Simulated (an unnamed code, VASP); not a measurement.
# Two plane-wave programs on Si

File INCAR:

```
SYSTEM = Si
PREC     = Accurate       ! precision mode
ENCUT    = 500            ! plane-wave cutoff, eV
EDIFF    = 1E-6           ! SCF threshold, eV
ISMEAR   = 0              ! smearing method
SIGMA    = 0.02           ! smearing width, eV
LREAL    = .False.        ! projectors in reciprocal space
LASPH    = .True.         ! aspherical terms in the spheres
NELM     = 120            ! most SCF steps
ALGO     = Normal         ! electronic algorithm
ISIF     = 2              ! what is computed and relaxed
LWAVE    = .False.        ! write WAVECAR
LCHARG   = .False.        ! write CHGCAR
GGA      = PE             ! functional
NBANDS   = 11             ! bands
GGA_COMPAT= .False.
```

The input KPOINTS:

```
regular mesh
0
Gamma
  8 8 8
  0 0 0
```

Contents of POSCAR:

```
Si
1.0
    0.0000000000      2.7348308340      2.7348308340
    2.7348308340      0.0000000000      2.7348308340
    2.7348308340      2.7348308340      0.0000000000
Si
2
Direct
    0.0000000000      0.0000000000      0.0000000000
    0.2500000000      0.2500000000      0.2500000000
```

Input for the unnamed code:

```yaml
crystal:
  lattice:
    - [0.0, 2.734830834, 2.734830834]
    - [2.734830834, 0.0, 2.734830834]
    - [2.734830834, 2.734830834, 0.0]
  atoms:
    - { symbol: Si, position: [0.0, 0.0, 0.0] }
    - { symbol: Si, position: [0.25, 0.25, 0.25] }
basis:
  ecutwfc: 420
kpoints:
  mp_grid: { grid: [8, 8, 8] }
  band_path:
    path:
      - [[0.0, 0.0, 0.0], [0.5, 0.0, 0.5], [0.625, 0.25, 0.625]]
      - [[0.375, 0.375, 0.75], [0.0, 0.0, 0.0], [0.5, 0.5, 0.5], [0.5, 0.25, 0.75], [0.5, 0.0, 0.5]]
    npoints: 10
hamiltonian:
  xc: pbe
  pseudopotentials: { kind: paw, paw: { folder: soft_1 } }
scf:
  occupations: { method: gaussian, width: 0.02 }
  n_extra_bands: 7
output:
  forces: true
  stress: true
  eigenvalues: true
```

Alike in both runs: task single point; functional PBE; k mesh 8 × 8 × 8; occupations gaussian, width 0.02 eV; no spin polarisation.

|  | VASP | unnamed code |
| --- | --- | --- |
| version | VASP 6.6.1 | unnamed code |
| potentials or method | VASP PAW PBE potentials, release 64 (Si), cutoff 500 eV | scalar-relativistic, plane waves, PAW |
| valence electrons in the cell | 8 | 8 |

|  | VASP | unnamed code | unnamed code less VASP |
| --- | --- | --- | --- |
| gap on the k mesh at the Fermi level (eV) | 0.65 | 0.65 | -0.002 |
| least direct gap on the mesh (eV) | 2.56 | 2.55 | -0.005 |
| pressure (GPa) | 0.0 | 0.0 | +0.06 |

Cost of the runs:

|  | unnamed code | VASP |
| --- | --- | --- |
| wall time | 0.46 s | not given |
| run on | 4 threads | 1 core |
| processor | AMD EPYC 7R13 (Zen 3) | Intel Xeon 8259CL |
| launch command | `dft run input.yaml --threads 4 --pin off --max-ram 46080MiB --backend cpu --events-out ev --progress --plain --runs-dir out` | `mpirun -np 1 vasp_std > vasp.out` |

Each run was timed once on a shared host, so it is rough. A time includes anything else that the run computed. The unnamed code was a development build.
